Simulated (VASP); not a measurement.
```
Be2C
1.0
    0.00000     2.16453     2.16453
    2.16453     0.00000     2.16453
    2.16453     2.16453     0.00000
Be C
2 1
Cartesian
  1.08226   1.08226   1.08226
  3.24679   3.24679   3.24679
  0.00000   0.00000   0.00000
```

Computed with PBE GGA, VASP's PBE PAW potentials (set 64) (plane waves; VASP 6.6.1). Numerical set-up: 600 eV cut-off, 8×8×8 Γ-centred mesh, Gaussian smearing of 0.050 eV, potentials Be C.

Each row applies one change to this cell, which was relaxed at other settings and keeps the small stress of the first row; at a fixed cut-off the stress holds a Pulay part, so it need not integrate to ΔE exactly. The atoms keep their fractional coordinates: symmetry fixes them under the biaxial strains, but under shear the Be atoms could shift, so the shear rows are clamped-ion values. Stress is in GPa, positive when the cell is compressed; gaps are those on the k-mesh, and 0.00 means metallic.

```json
[
 {"change": "none", "ΔE (meV/atom)": "0.0", "σxx": "0.17", "σyy": "0.17", "σzz": "0.17", "largest shear component, with its sign (GPa)": "0.00", "gap (eV)": "1.16"},
 {"change": "biaxial strain of +2.0 % in the xy plane", "ΔE (meV/atom)": "[?]", "σxx": "[?]", "σyy": "[?]", "σzz": "[?]", "largest shear component, with its sign (GPa)": "[?]", "gap (eV)": "[?]"},
 {"change": "biaxial strain of -1.0 % in the yz plane", "ΔE (meV/atom)": "2.8", "σxx": "0.57", "σyy": "6.30", "σzz": "6.30", "largest shear component, with its sign (GPa)": "0.00", "gap (eV)": "1.09"},
 {"change": "shear strain γ_xy = +3.0 %", "ΔE (meV/atom)": "3.9", "σxx": "0.44", "σyy": "0.44", "σzz": "0.27", "largest shear component, with its sign (GPa)": "-6.22", "gap (eV)": "1.05"},
 {"change": "biaxial strain of -3.0 % in the xz plane", "ΔE (meV/atom)": "[?]", "σxx": "[?]", "σyy": "[?]", "σzz": "[?]", "largest shear component, with its sign (GPa)": "[?]", "gap (eV)": "[?]"},
 {"change": "shear strain γ_xz = +3.0 %", "ΔE (meV/atom)": "3.9", "σxx": "0.44", "σyy": "0.27", "σzz": "0.44", "largest shear component, with its sign (GPa)": "-6.22", "gap (eV)": "1.05"}
]
```

Question: Fill in the missing entries.

Answer: 
- biaxial strain of +2.0 % in the xy plane, ΔE (meV/atom): 9.0
- biaxial strain of +2.0 % in the xy plane, σxx: -10.72
- biaxial strain of +2.0 % in the xy plane, σyy: -10.72
- biaxial strain of +2.0 % in the xy plane, σzz: -0.39
- biaxial strain of +2.0 % in the xy plane, largest shear component, with its sign (GPa): 0.00
- biaxial strain of +2.0 % in the xy plane, gap (eV): 0.86
- biaxial strain of -3.0 % in the xz plane, ΔE (meV/atom): 24.5
- biaxial strain of -3.0 % in the xz plane, σxx: 20.09
- biaxial strain of -3.0 % in the xz plane, σyy: 1.62
- biaxial strain of -3.0 % in the xz plane, σzz: 20.09
- biaxial strain of -3.0 % in the xz plane, largest shear component, with its sign (GPa): 0.00
- biaxial strain of -3.0 % in the xz plane, gap (eV): 0.95

Failed runs are left out, and for metals the shear rows, which the mesh's noise covers.

The compound is Be2C in the antifluorite structure.
